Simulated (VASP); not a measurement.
```
As
1.0
    3.58870    -1.91718     0.00000
    3.58870     1.91718     0.00000
    2.65228     0.00000     3.17861
As
2
Direct
  0.22700   0.22700   0.22700
  0.77767   0.77767   0.77300
```

The base run (VASP): PBE GGA, plane waves, VASP's PBE PAW potentials (set 64). Numerical set-up: 400 eV cut-off, 10×10×10 Γ-centred mesh, first-order Methfessel-Paxton smearing of 0.10 eV, potentials As.

One setting is varied; ΔE counts from the most expensive setting. The base run took about 40 core-seconds. The timings are rough (shared machines, no repeats); factors under 2 mean little.

Pressures at a finite cut-off, here 400 eV, hold a Pulay part, which wasn't tested here.

| setting | cost over the base run | electronic steps | ΔE (meV/atom) | pressure (GPa) |
|---|---|---|---|---|
| KPOINTS 1×1×1 Γ-centred mesh | about 1/10 | 12 | 5170.3 | 67.45 |
| KPOINTS 3×3×3 Γ-centred mesh | about 1/9 | 11 | -90.5 | 2.61 |
| KPOINTS 4×4×4 Γ-centred mesh | about 1/9 | 10 | -52.8 | 2.05 |
| KPOINTS 6×6×6 Γ-centred mesh | about 1/5 | 10 | -22.7 | 2.22 |
| KPOINTS 7×7×7 Γ-centred mesh | about 1/3 | 10 | -13.9 | 2.25 |
| base run | reference | 11 | -2.8 | 2.38 |
| KPOINTS 13×13×13 Γ-centred mesh | within a factor of 2 | 11 | -0.4 | 2.42 |
| KPOINTS 14×14×14 Γ-centred mesh | within a factor of 2 | 11 | 0.0 | 2.42 |

Left out are runs that failed, have no time on record or changed the cell.

The compound is As in the a7 structure. The cell was not relaxed at this level, it is distorted from the ideal structure.
